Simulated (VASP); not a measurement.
# W3N4 in VASP: notebook

W3N4 is run at these levels: PBE; tasks: single point.

Program: VASP 6.6.1. These are calculated values, not measurements. Logs are shortened: lines on timing, memory, paths and dates and some standing lists are left out, and cuts for length are marked.

### 1 The cell of the first run

The cell holds a disordered packing, 21 atoms: a = 6.283 Å, b = 5.994 Å, c = 6.462 Å, α = 92.55°, β = 88.62°, γ = 92.53°.

### 2 Single point, PBE

The input, INCAR:

```
SYSTEM = W3N4
PREC     = Accurate       ! precision mode
ENCUT    = 520            ! plane-wave cutoff, eV
EDIFF    = 1E-6           ! SCF threshold, eV
ISMEAR   = -1             ! smearing method
SIGMA    = 0.05           ! smearing width, eV
LREAL    = .FALSE.        ! projectors in reciprocal space
LASPH    = .TRUE.         ! aspherical terms in the spheres
NELM     = 120            ! most SCF steps
ALGO     = Normal         ! electronic algorithm
ISIF     = 2              ! what is computed and relaxed
LWAVE    = .FALSE.        ! write WAVECAR
LCHARG   = .FALSE.        ! write CHGCAR
GGA      = PE             ! functional
NBANDS   = 109            ! bands
ISYM     = 0            
GGA_COMPAT= .FALSE.
```

The input, KPOINTS:

```
Automatic mesh
0
Gamma
  1 1 1
  0.25 0.25 0.25
```

The input, POSCAR:

```
W3N4
1.0
    6.2812760000     -0.1347170000      0.0754720000
   -0.1347170000      5.9911700000     -0.1376700000
    0.0754720000     -0.1376700000      6.4596350000
W N
9 12
Direct
    0.7051504210      0.3196625187      0.0373192644
    0.3029689018      0.3685677854      0.0945390967
    0.7127138313     -0.0066412408      0.5252017741
    0.0776426207      0.7532259720      0.8998915226
    0.5317012367      0.3992174715      0.6717479724
    0.5822993404      0.8703984937      0.9243242791
    0.8254375095      0.6267507636      0.3526760193
    0.3090672648      0.9071629764      0.3416430189
    0.0876893943      0.1736875023      0.6190026936
    0.8420585542      0.3432890163      0.5253959017
    1.0516255997      0.8241044894      0.5575742558
    0.8094107882      0.6606311071      1.0432038704
    0.2054520628      0.4432931667      0.7991707414
    0.5317073615      0.5092876499      0.2972097669
    0.8537765329      0.0496369612      0.8332480547
    0.6356049248      0.0324772606      0.2155008402
    0.2872590119      0.9599967414      0.0132200564
    0.1668040805      0.1877972171      0.3096513975
    0.1288422344      0.6289841092      0.1985798364
    0.4025977751      0.0681572488      0.6070886899
    0.6288200492      0.7001115778      0.6363240422
```

Potentials or basis: VASP PAW PBE potentials, release 64 (W_sv, N).

Launch:

```sh
> cat potpaw_PBE.64/W_sv/POTCAR potpaw_PBE.64/N/POTCAR > POTCAR
> mpirun -np 1 vasp_std > vasp.out
```

OUTCAR:

```text
SYSTEM = W3N4
   PREC = Accurate
   ENCUT = 520
   EDIFF = 1E-6
   ISMEAR = -1
   LREAL = .FALSE.
   LASPH = .TRUE.
   NELM = 120
   ISIF = 2
   GGA = PE
   ISYM = 0

 ion  position               nearest neighbor table
   1  0.705  0.320  0.037-  12 2.12  16 2.14  15 2.26  14 2.27   2 2.57   5 2.70   7 2.78   6 2.84

   2  0.303  0.369  0.095-  18 1.96  19 2.03  13 2.09  14 2.09  17 2.48   1 2.57   5 3.06   4 3.09
                             8 3.26
   3  0.713  0.993  0.525-  21 1.97  20 2.07  16 2.10  15 2.20  10 2.22  11 2.42   7 2.54   9 2.62
                             6 2.81   8 2.84   5 2.85
   4  0.078  0.753  0.900-  17 1.90  12 1.97  13 2.13  19 2.14  11 2.28  15 2.37   2 3.09   9 3.17
                             6 3.22   6 3.22   8 3.31   7 3.39
   5  0.532  0.399  0.672-  21 1.90  20 2.14  10 2.18  13 2.21  14 2.54   1 2.70   3 2.85   7 3.06
                             2 3.06   9 3.07   6 3.21
   6  0.582  0.870  0.924-  17 2.02  15 2.06  21 2.10  16 2.11  12 2.12   3 2.81   1 2.84   8 3.17
                             5 3.21   4 3.22   4 3.22
   7  0.825  0.627  0.353-  14 1.98  12 2.02  10 2.08  19 2.13  21 2.22  11 2.23   3 2.54   1 2.78
                             5 3.06   4 3.39   8 3.41
   8  0.309  0.907  0.342-  18 1.96  20 2.02  19 2.16  11 2.17  17 2.17  16 2.30   9 2.74   3 2.84
                             6 3.17   2 3.26   4 3.31   7 3.41
   9  0.088  0.174  0.619-  10 2.00  18 2.05  13 2.07  20 2.10  11 2.12  15 2.13   3 2.62   8 2.74
                             5 3.07   4 3.17
  10  0.842  0.343  0.525-   9 2.00   7 2.08   5 2.18   3 2.22
  11  0.052  0.824  0.558-   9 2.12   8 2.17   7 2.23   4 2.28   3 2.42
  12  0.809  0.661  0.043-   4 1.97   7 2.02   1 2.12   6 2.12
  13  0.205  0.443  0.799-   9 2.07   2 2.09   4 2.13   5 2.21
  14  0.532  0.509  0.297-   7 1.98   2 2.09   1 2.27   5 2.54
  15  0.854  0.050  0.833-   6 2.06   9 2.13   3 2.20   1 2.26   4 2.37
  16  0.636  0.032  0.216-   3 2.10   6 2.11   1 2.14   8 2.30
  17  0.287  0.960  0.013-   4 1.90   6 2.02   8 2.17   2 2.48
  18  0.167  0.188  0.310-   2 1.96   8 1.96   9 2.05
  19  0.129  0.629  0.199-   2 2.03   7 2.13   4 2.14   8 2.16
  20  0.403  0.068  0.607-   8 2.02   3 2.07   9 2.10   5 2.14
  21  0.629  0.700  0.636-   5 1.90   3 1.97   6 2.10   7 2.22

IMPORTANT INFORMATION: All symmetrisations will be switched off!
NOSYMM: (Re-)initialisation of all symmetry stuff for point group C_1.

----------------------------------------------------------------------------------------

                                     Primitive cell

  volume of cell :     242.8226

  direct lattice vectors                    reciprocal lattice vectors
     6.281276000 -0.134717000  0.075472000     0.159300723  0.003540990 -0.001785744
    -0.134717000  5.991170000 -0.137670000     0.003540990  0.167072799  0.003519342
     0.075472000 -0.137670000  6.459635000    -0.001785744  0.003519342  0.154903378

  length of vectors
[... 109 lines left out ...]
   EMIN   =  10.00;   EMAX   =-10.00  energy-range for DOS
   EFERMI =   0.00;   METHOD = LEGACY
   ISMEAR =    -1;   SIGMA  =   0.05  broadening in eV -4-tet -1-fermi 0-gaus
   EFERMI_NEDOS =   21; number of points for ismear=-14 and -15
   IALGO  =     38    algorithm
   IMIX   =      4    mixing-type and parameters
     AMIX     =   0.40;   BMIX     =  1.00
     AMIX_MAG =   1.60;   BMIX_MAG =  1.00
  volume/ion in A,a.u.               =      11.56        78.03
  Fermi-wavevector in a.u.,A,eV,Ry     =   1.497900  2.830620 30.527444  2.243704
  Thomas-Fermi vector in A             =   2.609728
   LORBIT       =      0    0 simple, 1 ext, 2 COOP (PROOUT), +10 PAW based schemes
   GGA     = PE    functional components
   LHFCALC =     F    Hartree Fock is set to
   AEXX    =    0.0000 exact exchange contribution
   IVDW    =     0    specifies the selected vdW correction
   LEPSILON=     F    determine dielectric tensor
   LRPA    =     F    only Hartree local field effects (RPA)
 non-spin polarized calculation
  energy-cutoff  :      520.00
  volume of cell :      242.82
 maximum number of plane-waves:      6558
 NGX is ok and might be reduce to    48
   NGX = 23   NGY = 23   NGZ = 23

 number of electron     186.0000006 magnetization

 Free energy of the ion-electron system (eV)
  ---------------------------------------------------
  ext. energy  EPLUGINS =         0.00000000
  ---------------------------------------------------
  free energy    TOTEN  =      -215.04812054 eV

  energy without entropy =     -215.02754313  energy(sigma->0) =     -215.03783184

 E-fermi :   9.0902     XC(G=0): -12.5343

 val. band max:        8.8947469342   @ k =   0.2500   0.2500   0.2500
 cond. band min:       9.2839775825   @ k =   0.2500   0.2500   0.2500
 fundamental gap:      0.3892306483
 Fermi energy:         9.0902022323

 k-point     1 :       0.2500    0.2500    0.2500
  band No.  band energies     occupation
      1     -66.2930      2.00000
      2     -66.2567      2.00000
      3     -66.2535      2.00000
      4     -66.2144      2.00000
      5     -66.0818      2.00000
      6     -66.0504      2.00000
[... 97 lines left out ...]
    104      11.0687      0.00000
    105      11.1648      0.00000
 [bands above 105 left out]

------------------------ aborting loop because EDIFF is reached ----------------------------------------

  FORCE on cell =-STRESS in cart. coord.  units (eV):
  Direction    XX          YY          ZZ          XY          YZ          ZX
  --------------------------------------------------------------------------------------
  -------------------------------------------------------------------------------------
  Total        1.5487776     -1.5647124     -7.6324852      3.6983670      8.1087743      8.1493040
  in kB       10.2190496    -10.3241896    -50.3601963     24.4023388     53.5028182     53.7702390
  external PRESSURE =     -16.8217788 kB  Pullay stress =       0.0000000 kB

 VOLUME and BASIS-vectors are now :
 -----------------------------------------------------------------------------
  energy-cutoff  :      520.00
  volume of cell :      242.82
      direct lattice vectors                 reciprocal lattice vectors
     6.281276000 -0.134717000  0.075472000     0.159300723  0.003540990 -0.001785744
    -0.134717000  5.991170000 -0.137670000     0.003540990  0.167072799  0.003519342
     0.075472000 -0.137670000  6.459635000    -0.001785744  0.003519342  0.154903378

 POSITION                                       TOTAL-FORCE (eV/Angst)
 -----------------------------------------------------------------------------------
      4.38900      1.81502      0.25028        -0.023682     -0.990479      0.376802
      1.86051      2.15432      0.58281        -0.989522     -0.518670     -0.751955
      4.38257      5.78306      3.30965         0.063319      2.158230      0.302170
      0.45414      4.37836      5.71513        -0.354232      0.161430     -1.804515
      3.33668      2.22767      4.32442         0.186317      0.240547      1.181461
      3.61009      5.00901      5.89492         0.214515     -0.291759      0.792939
[... 13 lines left out ...]
      2.56546      0.27053      3.94257         1.028539      0.695346      0.892463
      3.90350      4.02217      4.06150        -0.796387      0.099128      0.593361
 -----------------------------------------------------------------------------------
    total drift:                               -0.000914      0.000069      0.000010

  FREE ENERGIE OF THE ION-ELECTRON SYSTEM (eV)
  ---------------------------------------------------
  free  energy   TOTEN  =      -215.0481205439 eV

  energy  without entropy=     -215.0275431297  energy(sigma->0) =     -215.03783184
```

stdout:

```text
POSCAR found type information on POSCAR W N
 POSCAR found :  2 types and      21 ions
 scaLAPACK will be used
 -----------------------------------------------------------------------------
|                                                                             |
|                                                                             |
|     You have a (more or less) 'large supercell' and for larger cells it     |
|     might be more efficient to use real-space projection operators.         |
|     Therefore, try LREAL= Auto in the INCAR file.                           |
|     Mind: For very accurate calculation, you might also keep the            |
|     reciprocal projection scheme (i.e. LREAL=.FALSE.).                      |
|                                                                             |
 -----------------------------------------------------------------------------

 LDA part: xc-table for (Slater+PW92), standard interpolation
 POSCAR, INCAR and KPOINTS ok, starting setup
 FFT: planning ... GRIDC
 FFT: planning ... GRID_SOFT
 FFT: planning ... GRID
 WAVECAR not read
 entering main loop
```

Wall time 69 s (1 thread of Intel Xeon (Emerald Rapids), shared host); peak memory 0.31 GiB.

What came out:

* Free energy: -215.0481 eV
* Pressure: -1.7 GPa
* Largest force: 2.892 eV/Å

Forces on the atoms (eV/Å):
```
W   -0.024 -0.990  0.377
W   -0.990 -0.519 -0.752
W    0.063  2.158  0.302
W   -0.354  0.161 -1.805
W    0.186  0.241  1.181
W    0.215 -0.292  0.793
W   -0.291 -2.567  0.329
W   -0.986 -0.963 -2.542
W   -0.259  0.168 -0.842
N   -0.137  0.372  0.890
N   -0.317 -0.486 -0.128
N   -0.856  0.042 -0.817
N   -0.041  0.183  0.420
N    0.284 -0.747 -0.705
N    0.095  0.385  1.029
N    0.392  0.387 -0.668
N    1.331  0.913 -0.059
N    0.334  0.515  0.120
N    1.120  0.244  1.391
N    1.029  0.695  0.892
N   -0.796  0.099  0.593
```

Stress tensor (GPa, compression positive):
```
 1.02  2.44  5.38
 2.44 -1.03  5.35
 5.38  5.35 -5.04
```

Caveat: the k points lie up to 1.05 Å⁻¹ apart, too coarse for converged energies, forces and pressures; the atoms stand as in a frame of molecular dynamics; spin-orbit coupling is left out, which moves the levels of the heavy elements.

### 3 Single point, PBE

The input, INCAR:

```
SYSTEM = W3N4
PREC = Accurate
ENCUT = 520
EDIFF = 1E-6
ISMEAR = -1
SIGMA = 0.131
LREAL = .False.
LASPH = .True.
NELM = 120
ALGO = Normal
ISIF = 2
LWAVE = .False.
LCHARG = .False.
GGA = PE
NBANDS = 109
ISYM = 0
GGA_COMPAT = .False.
```

KPOINTS is that of step 2.

The input, POSCAR:

```
W3N4
1.0
    6.2812760000     -0.1347170000      0.0754720000
   -0.1347170000      5.9911700000     -0.1376700000
    0.0754720000     -0.1376700000      6.4596350000
W N
9 12
Direct
    0.7494983388      0.2931072800      0.0509143227
    0.2869347935      0.2875654294      0.1273362334
    0.7268805352      0.1017699773      0.5774974197
    0.1252788968      0.7439062881      0.8454989376
    0.5431674503      0.4467018447      0.7045747181
    0.5854730682      0.8361301772      0.9024541198
    0.8283382729      0.6608273040      0.3521353372
    0.3652006518      0.7832684383      0.3136459169
    0.1286895803      0.1564332469      0.6368381039
    0.8907589868      0.3554374772      0.4819857028
    0.0394704312      0.7569190815      0.5704260593
    0.8256053365      0.6249743844      0.9890514151
    0.2601765393      0.4324114515      0.8247498567
    0.5415060225      0.4198794443      0.2552485180
    0.8626266148     -0.0143485699      0.8259374526
    0.6704752646      0.9551389702      0.2422788397
    0.3036491109      0.9463324748      0.0203678050
    0.2135231139      0.0555843342      0.3221399164
    0.1841046371      0.5673596012      0.2101169263
    0.3936441772      0.0321484926      0.6726630482
    0.6003700263      0.7740398190      0.5706551431
```

Potentials or basis: VASP PAW PBE potentials, release 64 (W_sv, N).

Launch:

```sh
> cat potpaw_PBE.64/W_sv/POTCAR potpaw_PBE.64/N/POTCAR > POTCAR
> mpirun -np 1 vasp_std > vasp.out
```

Run time: 2.3 min. Hardware: 1 thread of Intel Xeon 8481C, shared host; peak memory 0.31 GiB.

It converged, with:

* Free energy: -208.7314 eV
* Pressure: 1.8 GPa
* Largest force: 4.976 eV/Å

Forces in eV/Å, atoms in the order of the input:
```
W   -0.484 -0.013 -1.047
W    1.065 -1.655 -1.133
W   -2.678 -1.632 -1.358
W   -2.124 -0.946  0.969
W    0.048  1.355  0.149
W   -1.053  1.166  0.952
W    0.574 -1.312 -0.080
W    2.347  3.175  1.047
W    0.840  0.290 -0.305
N    0.012  0.000  0.281
N    0.912 -0.130 -1.453
N    0.971 -1.014  0.368
N   -2.437 -1.009 -1.193
N    2.098  0.650  1.325
N    2.252  3.152  1.160
N    0.397  0.199 -0.406
N    0.551 -0.855 -0.312
N   -1.239  3.093  2.176
N   -3.726 -0.644 -0.759
N    1.381  0.979  0.684
N    0.294 -4.851 -1.067
```

Stress tensor (GPa, compression positive):
```
 3.14 -1.48 -2.10
-1.48  7.34  6.77
-2.10  6.77 -4.98
```

Levels at points of the mesh, in eV from the Fermi level:
| k point | band 91 | band 92 | band 93 | band 94 | band 95 | band 96 |
| --- | --- | --- | --- | --- | --- | --- |
| (0.25, 0.25, 0.25) | -0.44 | -0.31 | -0.11 | 0.14 | 0.24 | 0.53 |

Caveat: the k points lie up to 1.05 Å⁻¹ apart, too coarse for converged energies, forces and pressures; the atoms stand as in a frame of molecular dynamics; spin-orbit coupling is left out, which moves the levels of the heavy elements.
